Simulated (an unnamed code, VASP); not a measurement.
# P5S (phosphorene, 2 layers, S on P sites): VASP beside the unnamed code, part 2 of 3

Aim: how closely do two programs agree when they are given the same cell, functional and k mesh? The cell is taken from a series of runs on this material, whose earlier steps may have relaxed, scaled, displaced or heated it; both programs get it as it stands.

VASP 6.6.1 and the unnamed code.

So far: The structure; the unnamed code: single point, revPBE with D4.

## Step 3: VASP: single point, revPBE with D4

Level of this step: revPBE with D4; plane waves and PAW (P, S) (VASP).

The same cell, functional, mesh and smearing now go to VASP, with its own data sets.

Lines of VASP's logs that name or quote its potential files are left out.

INCAR reads:

```
SYSTEM = P5S
PREC = Accurate
ENCUT = 400
EDIFF = 1E-06
NELM = 120
ISMEAR = 0
SIGMA = 0.05
LREAL = .FALSE.
ALGO = Normal
GGA = RE
IVDW = 13
NBANDS = 86
LORBIT = 11
LWAVE = .FALSE.
LCHARG = .FALSE.
ISIF = 2
LASPH = .TRUE.
GGA_COMPAT = .FALSE.
EFERMI = MIDGAP
KPAR = 2
```

POSCAR reads:

```
P5S
1.0
   10.1408000000      0.0000000000      0.0000000000
    0.0000000000      8.9270000000      0.0000000000
    0.0000000000      0.0000000000     19.5840000000
P S
20 4
Direct
    0.9933600000      0.0273700000      0.4267600000
    0.9883100000      0.9377500000      0.3211000000
    0.1486300000      0.2022100000      0.4188700000
    0.0191100000      0.5488200000      0.4273900000
    0.0015200000      0.4633100000      0.3179300000
    0.1555900000      0.7467000000      0.4334200000
    0.1663200000      0.7857000000      0.3211700000
    0.3126200000      0.0394600000      0.4196800000
    0.3204600000      0.9669600000      0.3121300000
    0.4866200000      0.1807100000      0.4351900000
    0.4946400000      0.3201000000      0.3411700000
    0.3433800000      0.6538700000      0.4793200000
    0.5139200000      0.7622200000      0.4268600000
    0.4828600000      0.7914600000      0.3178300000
    0.6174000000      0.9794000000      0.4423500000
    0.6574800000      0.9489500000      0.3305000000
    0.8388100000      0.2947300000      0.3164800000
    0.6749900000      0.4571900000      0.3392000000
    0.8457900000      0.6967600000      0.4325700000
    0.8196800000      0.7758900000      0.3248200000
    0.1346400000      0.2762900000      0.3147700000
    0.3576500000      0.4749000000      0.3785600000
    0.8376400000      0.1883700000      0.4154100000
    0.7172000000      0.5068700000      0.4425500000
```

KPOINTS reads:

```
Automatic mesh
0
Gamma
1 2 1
0 0 0
```

The projector-augmented-wave data sets are P and S (PBE family, release 64).

On the command line:

```bash
$ mpirun -np 8 vasp_std
```

Numbers of over 12 decimals in the logs are rounded to 6 here.

What it wrote:

```text
[banner, memory and clock lines left out]
running    8 mpi-ranks, on    1 nodes
 distrk:  each k-point on    4 cores,    2 groups
 distr:  one band on    1 cores,    4 groups

 POSCAR found type information on POSCAR P S
 POSCAR found :  2 types and      24 ions
|                                                                             |
|           W    W    AA    RRRRR   N    N  II  N    N   GGGG   !!!           |
|           W    W   A  A   R    R  NN   N  II  NN   N  G    G  !!!           |
|           W    W  A    A  R    R  N N  N  II  N N  N  G       !!!           |
|           W WW W  AAAAAA  RRRRR   N  N N  II  N  N N  G  GGG   !            |
|           WW  WW  A    A  R   R   N   NN  II  N   NN  G    G                |
|           W    W  A    A  R    R  N    N  II  N    N   GGGG   !!!           |
|                                                                             |
|     For optimal performance we recommend to set                             |
|       NCORE = 2 up to number-of-cores-per-socket                            |
|     NCORE specifies how many cores store one orbital (NPAR=cpu/NCORE).      |
|     This setting can greatly improve the performance of VASP for DFT.       |
|     The default, NCORE=1 might be grossly inefficient on modern             |
|     multi-core architectures or massively parallel machines. Do your        |
|     Unfortunately you need to use the default for GW and RPA                |
|     calculations (for HF NCORE is supported but not extensively tested      |
|     yet).                                                                   |
|                                                                             |

|                                                                             |
|               ----> ADVICE to this user running VASP <----                  |
|                                                                             |
|     You have a (more or less) 'large supercell' and for larger cells it     |
|     might be more efficient to use real-space projection operators.         |
|     Therefore, try LREAL= Auto in the INCAR file.                           |
|     Mind: For very accurate calculation, you might also keep the            |
|     reciprocal projection scheme (i.e. LREAL=.FALSE.).                      |
|                                                                             |

|                                                                             |
|               ----> ADVICE to this user running VASP <----                  |
|                                                                             |
|     You enforced a specific xc type in the INCAR file but a different       |
|     [... a line on the potential file left out ...]
|     I HOPE YOU KNOW WHAT YOU ARE DOING!                                     |
|                                                                             |

 LDA part: xc-table for (Slater+PW92), standard interpolation
|                                                                             |
|           W    W    AA    RRRRR   N    N  II  N    N   GGGG   !!!           |
|           W    W   A  A   R    R  NN   N  II  NN   N  G    G  !!!           |
|           W    W  A    A  R    R  N N  N  II  N N  N  G       !!!           |
|           W WW W  AAAAAA  RRRRR   N  N N  II  N  N N  G  GGG   !            |
|           WW  WW  A    A  R   R   N   NN  II  N   NN  G    G                |
|           W    W  A    A  R    R  N    N  II  N    N   GGGG   !!!           |
|                                                                             |
|     The number of bands has been changed from the values supplied in        |
|     The orbitals not found in the WAVECAR file will be initialized with     |
|     random numbers, which is usually adequate. For correlated               |
|     calculations, however, you should redo the groundstate calculation.     |
|     I found NBANDS = 86. Now, NBANDS = 88.                                  |
|                                                                             |

 POSCAR, INCAR and KPOINTS ok, starting setup
 FFT: planning ... GRIDC
 FFT: planning ... GRID_SOFT
 FFT: planning ... GRID
 WAVECAR not read
 entering main loop
       N       E                     dE             d eps       ncg     rms          rms(c)
DAV:   1     0.856000831456E+03    0.85600E+03   -0.34499E+04   352   0.828E+02
DAV:   2     0.249227055262E+02   -0.83108E+03   -0.79426E+03   536   0.183E+02
DAV:   3    -0.111523260406E+03   -0.13645E+03   -0.13500E+03   424   0.776E+01
DAV:   4    -0.116272702394E+03   -0.47494E+01   -0.47048E+01   448   0.177E+01
DAV:   5    -0.116436781960E+03   -0.16408E+00   -0.16377E+00   528   0.305E+00    0.318E+01
DAV:   6    -0.115539098951E+03    0.89768E+00   -0.97369E-01   432   0.285E+00    0.190E+01
DAV:   7    -0.115254360947E+03    0.28474E+00   -0.13375E+00   432   0.296E+00    0.162E+00
DAV:   8    -0.115240860706E+03    0.13500E-01   -0.13994E-01   432   0.113E+00    0.121E+00
DAV:   9    -0.115235421844E+03    0.54389E-02   -0.17765E-02   456   0.350E-01    0.726E-01
DAV:  10    -0.115228332718E+03    0.70891E-02   -0.47902E-03   456   0.193E-01    0.291E-01
DAV:  11    -0.115221864897E+03    0.64678E-02   -0.48647E-03   448   0.172E-01    0.167E-01
DAV:  12    -0.115221798503E+03    0.66394E-04   -0.55160E-04   464   0.637E-02    0.142E-01
DAV:  13    -0.115220605079E+03    0.11934E-02   -0.94828E-04   480   0.634E-02    0.579E-02
DAV:  14    -0.115220447577E+03    0.15750E-03   -0.75610E-04   448   0.576E-02    0.990E-02
[...]
DAV:  21    -0.115221364809E+03   -0.67055E-04   -0.42576E-06   368   0.280E-03    0.134E-03
DAV:  22    -0.115221411133E+03   -0.46323E-04   -0.21956E-06   360   0.198E-03    0.170E-03
DAV:  23    -0.115221484450E+03   -0.73317E-04   -0.34560E-06   360   0.235E-03    0.646E-04
DAV:  24    -0.115221501491E+03   -0.17041E-04   -0.37675E-07   336   0.872E-04    0.671E-04
DAV:  25    -0.115221515072E+03   -0.13581E-04   -0.58327E-07   352   0.891E-04    0.420E-04
DAV:  26    -0.115221521122E+03   -0.60500E-05   -0.19445E-07   328   0.582E-04    0.135E-04
DAV:  27    -0.115221522364E+03   -0.12421E-05   -0.37682E-08   312   0.310E-04    0.110E-04
DAV:  28    -0.115221523054E+03   -0.69042E-06   -0.29448E-08   304   0.245E-04
   1 F= -.12813844E+03 E0= -.12813844E+03  d E =-.459818E-39
```

OUTCAR, selected parts (step 3):

```text
ion  position               nearest neighbor table
   1  0.993  0.027  0.427-  23 2.15   2 2.22   3 2.22
   2  0.988  0.938  0.321-   1 2.22  20 2.24   7 2.26
   3  0.149  0.202  0.419-  21 2.15   8 2.21   1 2.22
   4  0.019  0.549  0.427-  19 2.20   6 2.25   5 2.28
   5  0.002  0.463  0.318-  21 2.15  17 2.23   4 2.28
   6  0.156  0.747  0.433-   7 2.23   4 2.25  12 2.26
   7  0.166  0.786  0.321-   6 2.23   9 2.26   2 2.26
   8  0.313  0.039  0.420-  10 2.19   9 2.20   3 2.21
   9  0.320  0.967  0.312-   8 2.20   7 2.26  14 2.28
  10  0.487  0.181  0.435-   8 2.19  11 2.22  15 2.24
  11  0.495  0.320  0.341-  22 2.09  18 2.20  10 2.22
  12  0.343  0.654  0.479-  13 2.23   6 2.26  22 2.54
  13  0.514  0.762  0.427-  14 2.17  15 2.23  12 2.23  16 2.91
  14  0.483  0.791  0.318-  13 2.17  16 2.27   9 2.28
  15  0.617  0.979  0.442-  13 2.23  10 2.24  16 2.24
  16  0.657  0.949  0.331-  15 2.24  20 2.26  14 2.27  13 2.91
  17  0.839  0.295  0.316-  23 2.16   5 2.23  18 2.25
  18  0.675  0.457  0.339-  24 2.12  11 2.20  17 2.25
  19  0.846  0.697  0.433-  24 2.15   4 2.20  20 2.24
  20  0.820  0.776  0.325-   2 2.24  19 2.24  16 2.26
  21  0.135  0.276  0.315-   5 2.15   3 2.15
  22  0.358  0.475  0.379-  11 2.09  12 2.54
  23  0.838  0.188  0.415-   1 2.15  17 2.16
  24  0.717  0.507  0.443-  18 2.12  19 2.15

  LATTYP: Found a simple orthorhombic cell.
 ALAT       =     8.9270000000
 B/A-ratio  =     1.1359695306
 C/A-ratio  =     2.1937941078

 Subroutine GETGRP returns: Found  1 space group operations
 (whereof  1 operations were pure point group operations)

The static configuration has the point symmetry C_1 .

 Found      2 irreducible k-points:

   k-points           NKPTS =      2   k-points in BZ     NKDIM =      2   number of bands    NBANDS=     88

   dimension x,y,z NGX =    70 NGY =   60 NGZ =  128
   dimension x,y,z NGXF=   140 NGYF=  120 NGZF=  256

   ENCUT  =  400.0 eV  29.40 Ry    5.42 a.u.  16.54 14.56 31.94*2*pi/ulx,y,z

   NELECT =     124.0000    total number of electrons

 k-points in reciprocal lattice and weights: Automatic mesh
   0.00000000  0.00000000  0.00000000       0.500
   0.00000000  0.50000000  0.00000000       0.500

 average (electrostatic) potential at core
       1 -91.2329       2 -91.0764       3 -91.2393       4 -91.1120       5 -91.2796
       6 -91.2475       7 -91.1344       8 -91.0523       9 -90.9370      10 -90.8556
      11 -91.3861      12 -91.4281      13 -90.9763      14 -90.8960      15 -90.9706
      16 -91.1087      17 -91.2862      18 -91.3262      19 -91.4186      20 -91.1135
      21 -94.1653      22 -93.9641      23 -94.2364      24 -94.1099

 E-fermi :  -1.8567

 k-point     1 :       0.0000    0.0000    0.0000
  band No.  band energies     occupation
    ...
     58      -3.2045      2.00000
     59      -3.1069      2.00000
     60      -2.7549      2.00000
     61      -2.4328      2.00000
     62      -2.3231      2.00000
     63      -1.3903      0.00000
     64      -0.9731      0.00000
     65      -0.5004      0.00000
     66      -0.4206      0.00000
     67      -0.1730      0.00000
    ...

 k-point     2 :       0.0000    0.5000    0.0000
  band No.  band energies     occupation
    ...
     58      -3.1372      2.00000
     59      -2.8586      2.00000
     60      -2.8121      2.00000
     61      -2.4823      2.00000
     62      -2.3570      2.00000
     63      -1.2867      0.00000
     64      -0.6135      0.00000
     65      -0.4499      0.00000
     66      -0.3714      0.00000
     67      -0.2732      0.00000
    ...

  DFT-D4 for vdW energy calculation

  Edisp (eV):  -12.91692

  Total       0.12414    -5.66126    -4.73335    -0.17539    -1.23020    -0.05791
  in kB       0.11219    -5.11617    -4.27760    -0.15850    -1.11175    -0.05234
  external pressure =       -3.09 kB  Pullay stress =        0.00 kB

  energy-cutoff  :      400.00
  volume of cell :     1772.88
      direct lattice vectors                 reciprocal lattice vectors
    10.140800000  0.000000000  0.000000000     0.098611549  0.000000000  0.000000000
     0.000000000  8.927000000  0.000000000     0.000000000  0.112019715  0.000000000
     0.000000000  0.000000000 19.584000000     0.000000000  0.000000000  0.051062092

 POSITION                                       TOTAL-FORCE (eV/Angst)
 -----------------------------------------------------------------------------------
     10.07347      0.24433      8.35767        -0.058611      0.204371     -0.227725
     10.02225      8.37129      6.28842         0.017481     -0.015711      0.087865
      1.50723      1.80513      8.20315        -0.075050     -0.104401     -0.157586
      0.19379      4.89932      8.37001        -0.023255     -0.068254     -0.033763
      0.01541      4.13597      6.22634         0.038742      0.039072      0.095253
      1.57781      6.66579      8.48810         0.687598     -0.425926     -0.109530
      1.68662      7.01394      6.28979        -0.089254      0.146437      0.196799
      3.17022      0.35226      8.21901         0.090135      0.156692     -0.144240
      3.24972      8.63205      6.11275         0.007943      0.010892      0.123561
      4.93472      1.61320      8.52276        -0.224876      0.043319      0.463830
      5.01605      2.85753      6.68147         0.242857      0.057015      0.269521
      3.48215      5.83710      9.38700        -0.024257     -0.227380     -1.455344
      5.21156      6.80434      8.35963        -0.423150      0.005171     -0.237571
      4.89659      7.06536      6.22438        -0.033609      0.012758     -0.021913
      6.26093      8.74310      8.66298         0.392001     -0.058516     -0.021316
      6.66737      8.47128      6.47251        -0.118698     -0.038620      0.418392
      8.50620      2.63105      6.19794        -0.044692     -0.060854      0.077919
      6.84494      4.08134      6.64289         0.038195     -0.027944      0.123272
      8.57699      6.21998      8.47145        -0.035795     -0.188126     -0.096322
      8.31221      6.92637      6.36127         0.064840     -0.021324      0.125025
      1.36536      2.46644      6.16446         0.153772      0.102662      0.021617
      3.62686      4.23943      7.41372        -0.375750      0.493277      0.367301
      8.49434      1.68158      8.13539        -0.018454     -0.009655     -0.033603
      7.27298      4.52483      8.66690        -0.188113     -0.024957      0.168558
 -----------------------------------------------------------------------------------
    total drift:                                0.000198      0.000036     -0.000778

  FREE ENERGIE OF THE ION-ELECTRON SYSTEM (eV)
  ---------------------------------------------------
  free  energy   TOTEN  =      -128.1384430802 eV

  energy  without entropy=     -128.1384430802  energy(sigma->0) =     -128.13844308

 total charge
# of ion       s       p       d       tot
------------------------------------------
    1        1.092   1.358   0.000   2.450
    2        1.085   1.380   0.000   2.465
    3        1.091   1.357   0.000   2.449
    4        1.091   1.369   0.000   2.460
    5        1.091   1.347   0.000   2.438
    6        1.080   1.373   0.000   2.453
    7        1.090   1.364   0.000   2.454
    8        1.077   1.405   0.000   2.483
    9        1.086   1.383   0.000   2.469
   10        1.086   1.400   0.000   2.487
   11        1.077   1.371   0.000   2.448
   12        1.114   1.278   0.000   2.392
   13        1.079   1.402   0.000   2.480
   14        1.093   1.368   0.000   2.462
   15        1.103   1.350   0.000   2.454
   16        1.086   1.364   0.000   2.449
   17        1.101   1.334   0.000   2.435
   18        1.083   1.374   0.000   2.457
   19        1.090   1.347   0.000   2.437
   20        1.079   1.383   0.000   2.462
   21        1.367   2.325   0.000   3.693
   22        1.385   2.266   0.000   3.651
   23        1.370   2.327   0.000   3.696
   24        1.366   2.346   0.000   3.712
--------------------------------------------------
tot         27.262  36.571   0.000  63.833
```

## Step 4: Side by side

Known differences besides the potentials themselves: the cutoff is 420 eV in the unnamed code and 400 eV in VASP; the unnamed code makes its cores anew for this functional, VASP keeps those of its PBE data sets. Total energies have different zeros and are not compared.

Both answers:

| quantity | unnamed code | VASP | difference |
| --- | --- | --- | --- |
| gap on the k mesh (eV) | 0.918 | 0.933 | -0.015 |

Forces on 10 of the 24 atoms, those with the largest forces and the largest differences (eV/Å; atoms numbered as in POSCAR):

| atom | unnamed code x, y, z | VASP x, y, z |
| --- | --- | --- |
| P1 | -0.030, 0.137, -0.161 | -0.059, 0.204, -0.228 |
| P6 | 0.680, -0.386, -0.068 | 0.688, -0.426, -0.110 |
| P10 | -0.210, 0.077, 0.512 | -0.225, 0.043, 0.464 |
| P12 | -0.028, -0.250, -1.393 | -0.024, -0.227, -1.455 |
| P13 | -0.409, -0.020, -0.203 | -0.423, 0.005, -0.238 |
| P15 | 0.439, -0.047, 0.044 | 0.392, -0.059, -0.021 |
| P16 | -0.103, 0.012, 0.371 | -0.119, -0.039, 0.418 |
| S21 | 0.194, 0.074, -0.064 | 0.154, 0.103, 0.022 |
| S22 | -0.431, 0.539, 0.381 | -0.376, 0.493, 0.367 |
| S24 | -0.214, -0.059, 0.273 | -0.188, -0.025, 0.169 |

The forces differ by 47 meV/Å r.m.s., which is 17.9 % of the r.m.s. force of 0.259 eV/Å (both taken over all components). A gap on the mesh is an upper bound, since the band edges may lie between its points. Where the cell holds vacuum, a pressure given here is an average over it and none of the material.

## Step 5: unnamed code: single point, LDA

A single point takes one fixed geometry, so differences don't come from the geometry; what else differs is listed under the comparison.

The cell is taken from a series of runs on this material, whose earlier steps may have relaxed, scaled, displaced or heated it; both programs get it as it stands.

input.yaml reads:

```yaml
crystal:
  lattice:
    - [10.1408, 0.0, 0.0]
    - [0.0, 8.927, 0.0]
    - [0.0, 0.0, 19.584]
  atoms:
    - { symbol: P, position: [0.99336, 0.02737, 0.42676] }
    - { symbol: P, position: [0.98831, 0.93775, 0.3211] }
    - { symbol: P, position: [0.14863, 0.20221, 0.41887] }
    - { symbol: S, position: [0.13464, 0.27629, 0.31477] }
    - { symbol: P, position: [0.01911, 0.54882, 0.42739] }
    - { symbol: P, position: [0.00152, 0.46331, 0.31793] }
    - { symbol: P, position: [0.15559, 0.7467, 0.43342] }
    - { symbol: P, position: [0.16632, 0.7857, 0.32117] }
    - { symbol: P, position: [0.31262, 0.03946, 0.41968] }
    - { symbol: P, position: [0.32046, 0.96696, 0.31213] }
    - { symbol: P, position: [0.48662, 0.18071, 0.43519] }
    - { symbol: P, position: [0.49464, 0.3201, 0.34117] }
    - { symbol: P, position: [0.34338, 0.65387, 0.47932] }
    - { symbol: S, position: [0.35765, 0.4749, 0.37856] }
    - { symbol: P, position: [0.51392, 0.76222, 0.42686] }
    - { symbol: P, position: [0.48286, 0.79146, 0.31783] }
    - { symbol: P, position: [0.6174, 0.9794, 0.44235] }
    - { symbol: P, position: [0.65748, 0.94895, 0.3305] }
    - { symbol: S, position: [0.83764, 0.18837, 0.41541] }
    - { symbol: P, position: [0.83881, 0.29473, 0.31648] }
    - { symbol: S, position: [0.7172, 0.50687, 0.44255] }
    - { symbol: P, position: [0.67499, 0.45719, 0.3392] }
    - { symbol: P, position: [0.84579, 0.69676, 0.43257] }
    - { symbol: P, position: [0.81968, 0.77589, 0.32482] }
kpoints:
  mp_grid: { grid: [1, 2, 1] }
hamiltonian:
  xc: lda
scf:
  occupations: { method: gaussian, width: 0.05 }
output:
  forces: true
```

On the command line:

```bash
$ dft run input.yaml --threads 4 --pin off --max-ram 8192MiB --backend cpu --events-out ev --progress --plain --runs-dir out
```

What it wrote:

```text
[...]
Crystal: 24 atoms, lattice volume = 1772.879 Å³
Basis set: ecut = 420 eV, 34597 PW (Γ)
Bands: 86, of which v1, the nominal top of the filled ones, is band 62 counted from 1 (61 counted from 0)
Symmetry: 1 space group operations
[...]
k-points: 2
[...]
atom   5  P     -0.07599509     0.06419042    -0.05361164
  atom   6  P      0.03211712    -0.10559855     0.10652601
  atom   7  P      0.70683006    -0.51294127    -0.09593693
  atom   8  P     -0.08839172     0.25493373     0.21003822
[...]
atom  21  S     -0.07689951     0.04736674     0.05698881
  atom  22  P      0.00275222    -0.15587058     0.18528319
  atom  23  P      0.00845319    -0.32920004    -0.13159456
  atom  24  P      0.05720431     0.08946032     0.13940331
  max |Σ_I F_I| component: 2.13e-3 eV/Å
[key lines of the parts left out:]
SCF converged after 10 iterations
Free energy (F): -17993.032901 eV
Fermi energy:    -1.877621 eV
```

It took 5.5 s on 4 threads of Arm Neoverse V1, shared host; peak memory 1.9 GiB.

(Continued in part 3 of 3.)

[Lines on the potential files, build, host, timing and source positions are cut from VASP's logs without a mark.]

[Logs are printed without paths, hosts, clocks, repeated set-up lines and the standing remarks that a program may print on its own settings, such as how far it seeks lower states.]

[Hosts, paths, dates, database ids (printed as entryN), source tags and the programs' standing remarks are cut or masked in the printed files.]

[VASP runs that did not converge can be left out without a line of their own.]
